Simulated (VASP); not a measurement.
A convergence study with VASP on LaAlO₃ (cubic perovskite): one setting is varied, all else stays as given below, so the limit is that of these other settings. Each run relaxes cell and ions from the cell shown. The basis is that of the starting cell, so low cut-offs carry a Pulay error.

```xyz
5
Lattice="3.8100 0.0000 0.0000 0.0000 3.8100 0.0000 0.0000 0.0000 3.8100" Properties=species:S:1:pos:R:3 pbc="T T T"
La     0.0000     0.0000     0.0000
Al     1.9050     1.9050     1.9050
O      1.9050     0.0000     1.9050
O      0.0000     1.9050     1.9050
O      1.9050     1.9050     0.0000
```

Calculation: PBE GGA, VASP's PBE PAW potentials (set 64) (plane waves; VASP). The tightest run used: 800 eV cut-off, 5×5×5 Γ-centred mesh, Gaussian smearing of 0.050 eV, potentials La Al O.

Gaps are read on the run's mesh, which can miss a band edge.

Problem. The settings run are ENCUT = 250; ENCUT = 300; ENCUT = 350; ENCUT = 400; ENCUT = 450; ENCUT = 600; ENCUT = 650; ENCUT = 700; ENCUT = 750; ENCUT = 800. From which on does the relaxed volume stay within 0.1 Å³/atom of the tightest run?

Solution. From ENCUT = 450 on: it is off by 0.053 there and by no more than 0.1 in any finer run, while ENCUT = 400 is off by 0.234.
| setting | relaxed volume (Å³/atom) | E (eV/atom) | gap on the mesh (eV) | plane waves | difference judged (Å³/atom) |
|---|---|---|---|---|---|
| ENCUT = 250 | 9.040 | -8.8758 | 3.794 | 507 | 2.021 |
| ENCUT = 300 | 9.822 | -8.2539 | 3.750 | 670 | 1.239 |
| ENCUT = 350 | 10.424 | -8.0567 | 3.662 | 834 | 0.637 |
| ENCUT = 400 | 10.827 | -8.0176 | 3.652 | 1021 | 0.234 |
| ENCUT = 450 | 11.008 | -8.0038 | 3.631 | 1213 | 0.053 |
| ENCUT = 600 | 11.054 | -8.0022 | 3.627 | 1861 | 0.007 |
| ENCUT = 650 | 11.047 | -8.0036 | 3.630 | 2103 | 0.014 |
| ENCUT = 700 | 11.049 | -8.0046 | 3.630 | 2338 | 0.012 |
| ENCUT = 750 | 11.056 | -8.0052 | 3.630 | 2596 | 0.005 |
| ENCUT = 800 | 11.061 | -8.0056 | 3.629 | 2897 | 0.000 |

Left out are rungs that failed or repeat a setting and relaxations that didn't move; long series are thinned to 24 rows.

The compound is LaAlO3 in the cubic perovskite structure, the ideal cubic form; the compound distorts at low or room temperature.
